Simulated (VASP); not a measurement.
Here is the system:

```xyz
2
Lattice="0.0000 3.0280 3.0280 3.0280 0.0000 3.0280 3.0280 3.0280 0.0000" Properties=species:S:1:pos:R:3 pbc="T T T"
Tm     3.0280     3.0280     3.0280
Te     0.0000     0.0000     0.0000
```

These are PBEsol GGA, VASP's PBE PAW potentials (set 64) (plane waves; VASP 6.6.1) values and carry that method's errors. Run with 300 eV cut-off, 6×6×6 Γ-centred mesh, Fermi-Dirac smearing of 0.050 eV, potentials Tm Te.

The run has a spin-polarised start, with one Tm per cell and so ferromagnetic order, and no Hubbard U on the 4f shell. Unless said otherwise, spin-orbit coupling is left out, though it shifts the bands of the heavy elements here.

**Question.** What does the run give for the cell moment, energy per atom (σ→0), band gap (on the k-mesh) with the smallest direct gap where there is one?

**Answer.** 
```
Property                                                    Result
------------------------  ----------------------------------------
band gap (on the k-mesh)  none (metal, semimetal or under 0.01 eV)
cell moment                                                1.12 μB
energy per atom (σ→0)                               -5.457 eV/atom
```

**Question.** Give the moment on each site (PAW-sphere projection).

**Answer.** 
```csv
site,moment (μB)
Tm1,1.17
Te2,0.00
```

Total energies compare only between runs with the same potentials, cut-off and functional.

The structure comes from a computed database's TmTe entry (Fm-3m); how it stands against other phases isn't given here. The cell was not relaxed at this level. Without a U, PBEsol leaves the partly filled 4f bands at the Fermi level. Real TmTe is a semiconductor at ambient pressure, but its cell is then clearly larger than this one, and it turns metallic when compressed, so the missing gap here can't be put down to the method alone.
